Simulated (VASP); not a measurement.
# CaO (P1) in VASP: single point with PBE0

Aim: the single point of CaO with PBE0.

Program: VASP 6.6.1. These are calculated values, not measurements. Logs are shortened: lines on timing, memory, paths and dates and some standing lists are left out, and cuts for length are marked.

**1. The cell of the first run**

The typed cell holds 64 atoms: a = 9.622 Å, b = 9.622 Å, c = 9.622 Å, α = 90.00°, β = 90.00°, γ = 90.00°.

**2. Single point, PBE0**

File POSCAR:

```
CaO
1.0
    9.6220000000      0.0000000000      0.0000000000
    0.0000000000      9.6220000000      0.0000000000
    0.0000000000      0.0000000000      9.6220000000
Ca O
32 32
Direct
    0.0007583758     -0.0007642325     -0.0002712389
    0.0007531123      0.2492302268      0.2498370061
    0.2508163885     -0.0006752850      0.2497172390
    0.2506680399      0.2493035473      0.9996999786
    0.0007486774     -0.0008162714      0.4997577471
    0.0006881589      0.2492327183      0.7497844882
    0.2507572610      0.9993014989      0.7497498644
    0.2508113318      0.2492918398      0.4997641131
    1.0007693999      0.4992462143     -0.0003212041
    0.0007601675      0.7491874567      0.2496777169
    0.2507294172      0.4992727768      0.2497021451
    0.2507901297      0.7492559614      0.9997268594
    1.0007825789      0.4992449339      0.4996815431
    0.0007389402      0.7492421385      0.7497009491
    0.2507897492      0.4992960155      0.7496567551
    0.2507315710      0.7492621858      0.4997076333
    0.5007174793     -0.0006822460     -0.0003243783
    0.5007761487      0.2492647596      0.2497041647
    0.7508622869     -0.0007520858      0.2497208657
    0.7507606946      0.2492669826     -0.0002522176
    0.5007402454      0.9992978207      0.4996993553
    0.5007324875      0.2492938933      0.7496997348
    0.7507595642      0.9992692833      0.7497816108
    0.7508147411      0.2492075378      0.4997583265
    0.5008070421      0.4992645261      0.9997552757
    0.5007770487      0.7493312911      0.2497846112
    0.7507230402      0.4992376499      0.2497834224
    0.7507206383      0.7492222351      0.9997081356
    0.5007883063      0.4992258448      0.4997687890
    0.5007558769      0.7493285751      0.7497356505
    0.7507951803      0.4992188944      0.7497816502
    0.7507799311      0.7491902251      0.4997281832
    0.2507424875      0.9995042426     -0.0001988567
    0.2508426006      0.2495203059      0.2498839743
    0.0007241596     -0.0004258542      0.2497280722
    0.0008102216      0.2495675070     -0.0001661415
    0.2507222107     -0.0004254362      0.4998548777
    0.2508097825      0.2494382219      0.7499228226
    1.0007793628      0.9995248520      0.7497927314
    0.0008528258      0.2495678068      0.4998509617
    0.2508626690      0.4994488893      0.9998360418
    0.2507607691      0.7495047332      0.2498547804
    0.0006406654      0.4995103558      0.2497591029
    0.0009158532      0.7495168664     -0.0001814909
    0.2508181726      0.4996112187      0.4997880500
    0.2507781031      0.7493680016      0.7498521114
    1.0008187110      0.4994886452      0.7497297537
    0.0007620833      0.7496162051      0.4998472995
    0.7507891487     -0.0005039907      0.9997445549
    0.7507360524      0.2494997346      0.2496676495
    0.5006915170      0.9994166805      0.2497681123
    0.5008727983      0.2493093527      0.9997549731
    0.7507214221     -0.0003900340      0.4997454460
    0.7507933938      0.2495451487      0.7496725903
    0.5007732603      0.9994074051      0.7497501009
    0.5007847061      0.2495298914      0.4997789153
    0.7508600087      0.4995388823     -0.0003163286
    0.7508489264      0.7495704597      0.2497972460
    0.5007451012      0.4993816015      0.2497648391
    0.5009190166      0.7494295112      0.9999432686
    0.7508552074      0.4995053530      0.4997240186
    0.7507837206      0.7495450341      0.7498096165
    0.5008533523      0.4994565687      0.7498150335
    0.5008185568      0.7494590905      0.4998849036
```

File INCAR.step1:

```
PREC = Accurate ; ENCUT = 520
EDIFF = 1E-5 ; ISMEAR = 0
SIGMA = 0.01 ; LREAL = Auto
LASPH = True ; NELM = 80
ALGO = Normal ; ISIF = 2
LWAVE = True ; NBANDS = 294
GGA = PE ; LUSENCCL = False
```

File INCAR.step2:

```
PREC = Accurate ; ENCUT = 520
EDIFF = 1E-7 ; ISMEAR = 0
SIGMA = 0.01 ; LREAL = Auto
LASPH = True ; NELM = 80
ALGO = Normal ; ISIF = 2
LWAVE = False ; LCHARG = True
GGA = PE ; LHFCALC = True
AEXX = 0.25 ; PRECFOCK = Fast
LELF = True ; LVHAR = True
NBANDS = 294 ; ISTART = 1
LUSENCCL = False
```

File KPOINTS:

```
regular mesh
0
Gamma
  1 1 1
```

Potentials or basis: VASP PAW PBE potentials, release 64 (Ca_sv, O).

Launch:

```bash
> cat potpaw_PBE.64/Ca_sv/POTCAR potpaw_PBE.64/O/POTCAR > POTCAR
> cp INCAR.step1 INCAR
> mpirun -np 1 vasp_gam > vasp.out
> cp INCAR.step2 INCAR
> mpirun -np 1 vasp_gam > vasp.out
```

OUTCAR:

```text
PREC = Accurate
   ENCUT = 520
   EDIFF = 1E-7
   ISMEAR = 0
   LREAL = Auto
   LASPH = True
   NELM = 80
   ISIF = 2
   GGA = PE
   LHFCALC = True
   AEXX = 0.25
   PRECFOCK = Fast
   ISTART = 1

 ion  position               nearest neighbor table
   1  0.001  0.999  1.000-  44 2.40  39 2.40  49 2.41  33 2.41  35 2.41  36 2.41
   2  0.001  0.249  0.250-  35 2.40  36 2.41  40 2.41  50 2.41  34 2.41  43 2.41
   3  0.251  0.999  0.250-  42 2.40  51 2.40  33 2.40  35 2.41  37 2.41  34 2.41
   4  0.251  0.249  1.000-  38 2.40  33 2.40  36 2.40  41 2.41  34 2.41  52 2.41
   5  0.001  0.999  0.500-  48 2.40  37 2.41  53 2.41  35 2.41  39 2.41  40 2.41
   6  0.001  0.249  0.750-  39 2.40  54 2.40  40 2.40  36 2.41  38 2.41  47 2.41
[... 56 lines left out ...]
  63  0.501  0.499  0.750-  30 2.40  25 2.40  31 2.40  29 2.41  15 2.41  22 2.41
  64  0.501  0.749  0.500-  21 2.40  30 2.40  32 2.41  16 2.41  26 2.41  29 2.41

  LATTYP: Found a simple cubic cell.
 ALAT       =     9.6220000000

  Lattice vectors:

 A1 = (   9.6220000000,   0.0000000000,   0.0000000000)
 A2 = (   0.0000000000,   9.6220000000,   0.0000000000)
 A3 = (   0.0000000000,   0.0000000000,   9.6220000000)

Analysis of symmetry for initial positions (statically):
=====================================================================
 Subroutine PRICEL returns:
 Original cell was already a primitive cell.

 Routine SETGRP: Setting up the symmetry group for a
 simple cubic supercell.

 Subroutine GETGRP returns: Found  1 space group operations
 (whereof  1 operations were pure point group operations)
 out of a pool of 48 trial point group operations.

The static configuration has the point symmetry C_1 .

Analysis of symmetry for dynamics (positions and initial velocities):
=====================================================================
 Subroutine PRICEL returns:
 Original cell was already a primitive cell.

 Routine SETGRP: Setting up the symmetry group for a
 simple cubic supercell.

 Subroutine GETGRP returns: Found  1 space group operations
 (whereof  1 operations were pure point group operations)
 out of a pool of 48 trial point group operations.

The dynamic configuration has the point symmetry C_1 .

 Subroutine INISYM returns: Found  1 space group operations
 (whereof  1 operations are pure point group operations),
 and found     1 'primitive' translations

----------------------------------------------------------------------------------------

                                     Primitive cell

  volume of cell :     890.8325

  direct lattice vectors                    reciprocal lattice vectors
     9.622000000  0.000000000  0.000000000     0.103928497  0.000000000  0.000000000
     0.000000000  9.622000000  0.000000000     0.000000000  0.103928497  0.000000000
     0.000000000  0.000000000  9.622000000     0.000000000  0.000000000  0.103928497

  length of vectors
     9.622000000  9.622000000  9.622000000     0.103928497  0.103928497  0.103928497

  position of ions in fractional coordinates (direct lattice)
     0.000758376  0.999235767  0.999728761
     0.000753112  0.249230227  0.249837006
     0.250816388  0.999324715  0.249717239
     0.250668040  0.249303547  0.999699979
     0.000748677  0.999183729  0.499757747
     0.000688159  0.249232718  0.749784488
[... 56 lines left out ...]
     0.500853352  0.499456569  0.749815033
     0.500818557  0.749459090  0.499884904

  ion indices of the primitive-cell ions
   primitive index   ion index
                 1           1
                 2           2
                 3           3
                 4           4
                 5           5
                 6           6
[... 56 lines left out ...]
                63          63
                64          64

----------------------------------------------------------------------------------------

 KPOINTS: regular mesh

Automatic generation of k-mesh.
 Grid dimensions read from file:
 generate k-points for:    1    1    1

 Generating k-lattice:

  Cartesian coordinates                     Fractional coordinates (reciprocal lattice)
     0.103928497  0.000000000  0.000000000     1.000000000  0.000000000  0.000000000
     0.000000000  0.103928497  0.000000000     0.000000000  1.000000000  0.000000000
     0.000000000  0.000000000  0.103928497     0.000000000  0.000000000  1.000000000

  Length of vectors
     0.103928497  0.103928497  0.103928497

  Shift w.r.t. Gamma in fractional coordinates (k-lattice)
     0.000000000  0.000000000  0.000000000

 Subroutine IBZKPT returns following result:
 ===========================================

 Found      1 irreducible k-points:

 Following reciprocal coordinates:
            Coordinates               Weight
  0.000000  0.000000  0.000000      1.000000
   k-points           NKPTS =      1   k-points in BZ     NKDIM =      1   number of bands    NBANDS=    294
   number of dos      NEDOS =    301   number of ions     NIONS =     64
   total plane-waves  NPLWV = 373248
   dimension x,y,z NGX =    72 NGY =   72 NGZ =   72
   dimension x,y,z NGXF=   144 NGYF=  144 NGZF=  144
   ions per type =              32  32
   NGX,Y,Z   is equivalent  to a cutoff of  12.44, 12.44, 12.44 a.u.
   NGXF,Y,Z  is equivalent  to a cutoff of  24.88, 24.88, 24.88 a.u.
 SYSTEM =  unknown system
   PREC   = accura    normal or accurate (medium, high low for compatibility)
   ISTART =      1    job   : 0-new  1-cont  2-samecut
   ICHARG =      0    charge: 1-file 2-atom 10-const
   ISPIN  =      1    spin polarized calculation?
   LNONCOLLINEAR =      F non collinear calculations
   LSORBIT =      F    spin-orbit coupling
   LASPH  =      T    aspherical Exc in radial PAW
   ENCUT  =  520.0 eV  38.22 Ry    6.18 a.u.  17.89 17.89 17.89*2*pi/ulx,y,z
   NELM   =     80;   NELMIN=  2; NELMDL=  0     # of ELM steps
   EDIFF  = 0.1E-06   stopping-criterion for ELM
   LREAL  =      T    real-space projection
   EDIFFG = 0.1E-05   stopping-criterion for IOM
   NSW    =      0    number of steps for IOM
   IBRION =     -1    ionic relax: 0-MD 1-quasi-New 2-CG
   NFREE  =      0    steps in history (QN), initial steepest desc. (CG)
   ISIF   =      2    stress and relaxation
   ISYM   =      3    0-nonsym 1-usesym 2-fastsym
   POTIM  = 0.5000    time-step for ionic-motion
   TEBEG  =    0.0;   TEEND  =   0.0 temperature during run
   PSTRESS=    0.0 pullay stress
   NELECT =     512.0000    total number of electrons
   NUPDOWN=      -1.0000    fix difference up-down
   EMIN   =  10.00;   EMAX   =-10.00  energy-range for DOS
   EFERMI =   0.00;   METHOD = LEGACY
   ISMEAR =     0;   SIGMA  =   0.01  broadening in eV -4-tet -1-fermi 0-gaus
   EFERMI_NEDOS =   21; number of points for ismear=-14 and -15
   IALGO  =     38    algorithm
   IMIX   =      1    mixing-type and parameters
     AMIX     =   0.40;   BMIX     =  1.00
     AMIX_MAG =   1.60;   BMIX_MAG =  1.00
  volume/ion in A,a.u.               =      13.92        93.93
  Fermi-wavevector in a.u.,A,eV,Ry     =   1.361130  2.572162 25.207156  1.852674
  Thomas-Fermi vector in A             =   2.487732
   LORBIT       =      0    0 simple, 1 ext, 2 COOP (PROOUT), +10 PAW based schemes
   GGA     = PE    functional components
   LHFCALC =     T    Hartree Fock is set to
   PRECFOCK=fast      Normal, Fast or Accurate (Low or Medium for compatibility)
   ENCUT4O =  -1.0   cutoff for four orbital integrals eV
   NKREDX  =     1    reduce k-point grid by
   NKREDY  =     1    reduce k-point grid by
   NKREDZ  =     1    reduce k-point grid by
   AEXX    =    0.2500 exact exchange contribution
   HFSCREEN=    0.0000 screening length (either q_TF or 0.3 A-1)
   HFSCREENC=   0.0000 screening length for correlation (either q_TF or 0.3 A-1)
   ENCUTFOCK=  -1.0 apply spherical cutoff to Coloumb kernel
   IVDW    =     0    specifies the selected vdW correction
   LEPSILON=     F    determine dielectric tensor
   LRPA    =     F    only Hartree local field effects (RPA)
 non-spin polarized calculation
 Gauss-broadening in eV      SIGMA  =   0.01
  energy-cutoff  :      520.00
  volume of cell :      890.83
 maximum number of plane-waves:     11936
 NGX is ok and might be reduce to    70
  NGX = 36; NGY = 36; NGZ = 36

 number of electron     511.9999670 magnetization

 Free energy of the ion-electron system (eV)
  ---------------------------------------------------
  ext. energy  EPLUGINS =         0.00000000
  ---------------------------------------------------
  free energy    TOTEN  =      -494.30553681 eV

  energy without entropy =     -494.30553681  energy(sigma->0) =     -494.30553681

 E-fermi :   0.9430     XC(G=0):  -8.2184

 val. band max:        0.8728545595   @ k =   0.0000   0.0000   0.0000
 cond. band min:       6.9420642699   @ k =   0.0000   0.0000   0.0000
 fundamental gap:      6.0692097104
 Fermi energy:         0.9430075520

 k-point     1 :       0.0000    0.0000    0.0000
  band No.  band energies     occupation
      1     -39.3763      2.00000
      2     -39.3080      2.00000
      3     -39.3078      2.00000
      4     -39.3078      2.00000
      5     -39.3076      2.00000
      6     -39.3074      2.00000
[... 260 lines left out ...]
    267       9.8339      0.00000
    268       9.8341      0.00000
 [bands above 268 left out]

------------------------ aborting loop because EDIFF is reached ----------------------------------------

  FORCE on cell =-STRESS in cart. coord.  units (eV):
  Direction    XX          YY          ZZ          XY          YZ          ZX
  --------------------------------------------------------------------------------------
  -------------------------------------------------------------------------------------
  Total        2.1628374      2.2036734      2.2163765      0.0191201     -0.0150148      0.0099807
  in kB        3.8898995      3.9633440      3.9861907      0.0343878     -0.0270044      0.0179505
  external PRESSURE =       3.9464781 kB  Pullay stress =       0.0000000 kB

 VOLUME and BASIS-vectors are now :
 -----------------------------------------------------------------------------
  energy-cutoff  :      520.00
  volume of cell :      890.83
      direct lattice vectors                 reciprocal lattice vectors
     9.622000000  0.000000000  0.000000000     0.103928497  0.000000000  0.000000000
     0.000000000  9.622000000  0.000000000     0.000000000  0.103928497  0.000000000
     0.000000000  0.000000000  9.622000000     0.000000000  0.000000000  0.103928497

 POSITION                                       TOTAL-FORCE (eV/Angst)
 -----------------------------------------------------------------------------------
      0.00730      9.61465      9.61939         0.004739      0.003330      0.001891
      0.00725      2.39809      2.40393         0.004918      0.004966     -0.006515
      2.41336      9.61550      2.40278        -0.001874      0.000240      0.001039
      2.41193      2.39880      9.61911         0.011237      0.001371      0.004322
      0.00720      9.61415      4.80867         0.005771      0.009108     -0.000946
      0.00662      2.39812      7.21443         0.010671      0.005048     -0.004280
[... 56 lines left out ...]
      4.81921      4.80577      7.21472        -0.007749     -0.002049     -0.001877
      4.81888      7.21130      4.80989        -0.005549     -0.000401     -0.005909
 -----------------------------------------------------------------------------------
    total drift:                               -0.213984      0.131438      0.052721

  FREE ENERGIE OF THE ION-ELECTRON SYSTEM (eV)
  ---------------------------------------------------
  free  energy   TOTEN  =      -494.3055368087 eV

  energy  without entropy=     -494.3055368087  energy(sigma->0) =     -494.30553681
```

Run time: 22 min. Hardware: 1 × NVIDIA H100 80GB with 1 thread of Intel Xeon Platinum 8481C at 2.70GHz (Sapphire Rapids), shared host; peak memory 1.6 GiB.

What came out:

| Quantity | Value |
| --- | --- |
| Free energy | -494.3055 eV |
| Pressure | 0.4 GPa |
| Largest force | 0.016 eV/Å |
| Band gap on the k mesh | 6.07 eV |

Forces in eV/Å, atoms in the order of the input:
```
Ca   0.005  0.003  0.002
Ca   0.005  0.005 -0.007
Ca  -0.002  0.000  0.001
Ca   0.011  0.001  0.004
Ca   0.006  0.009 -0.001
Ca   0.011  0.005 -0.004
Ca   0.002  0.000 -0.001
Ca   0.000  0.001  0.000
Ca   0.005  0.005  0.004
Ca   0.004  0.010  0.001
Ca   0.009  0.002  0.002
Ca   0.004  0.002  0.002
Ca   0.003  0.004  0.005
Ca   0.006  0.004  0.005
Ca   0.003  0.001  0.007
Ca   0.008  0.005  0.003
Ca   0.009 -0.001  0.006
Ca   0.003  0.001  0.000
Ca  -0.004  0.004 -0.002
Ca   0.004  0.001  0.001
Ca   0.007  0.000  0.002
Ca   0.007  0.000  0.004
Ca   0.003  0.002 -0.004
Ca   0.001  0.006 -0.002
Ca   0.001  0.001 -0.001
Ca   0.004 -0.002 -0.002
Ca   0.006  0.004 -0.005
Ca   0.008  0.007  0.003
Ca   0.004  0.006 -0.003
Ca   0.006 -0.003  0.000
Ca   0.002  0.007 -0.005
Ca   0.002  0.009  0.002
O   -0.001 -0.004 -0.002
O   -0.010 -0.003 -0.004
O    0.000 -0.007  0.005
O   -0.005 -0.007 -0.003
O    0.000 -0.007 -0.003
O   -0.005  0.002 -0.009
O   -0.005 -0.005 -0.001
O   -0.007 -0.006 -0.004
O   -0.008  0.000 -0.003
O   -0.003 -0.003 -0.002
O    0.006 -0.004  0.002
O   -0.011 -0.005 -0.002
O   -0.006 -0.010  0.000
O   -0.002  0.006 -0.003
O   -0.006 -0.002  0.002
O   -0.002 -0.010 -0.004
O   -0.003 -0.002  0.000
O    0.000 -0.002  0.008
O    0.001  0.001  0.002
O   -0.009  0.009  0.000
O    0.000 -0.010  0.001
O   -0.004 -0.007  0.007
O   -0.005  0.002  0.001
O   -0.004 -0.005  0.002
O   -0.008 -0.006  0.005
O   -0.008 -0.009  0.001
O   -0.001  0.005  0.002
O   -0.013  0.000 -0.009
O   -0.008 -0.002  0.002
O   -0.003 -0.006 -0.003
O   -0.008 -0.002 -0.002
O   -0.006  0.000 -0.006
```

Levels at points of the mesh, in eV from the valence-band top:
| k point | band 254 | band 255 | band 256 | band 257 | band 258 | band 259 |
| --- | --- | --- | --- | --- | --- | --- |
| (0.00, 0.00, 0.00) | 0.00 | 0.00 | 0.00 | 6.07 | 6.07 | 6.07 |

Caveat: the k points lie up to 0.65 Å⁻¹ apart; the PAW data sets were made with another functional, which shifts forces and pressure a little.
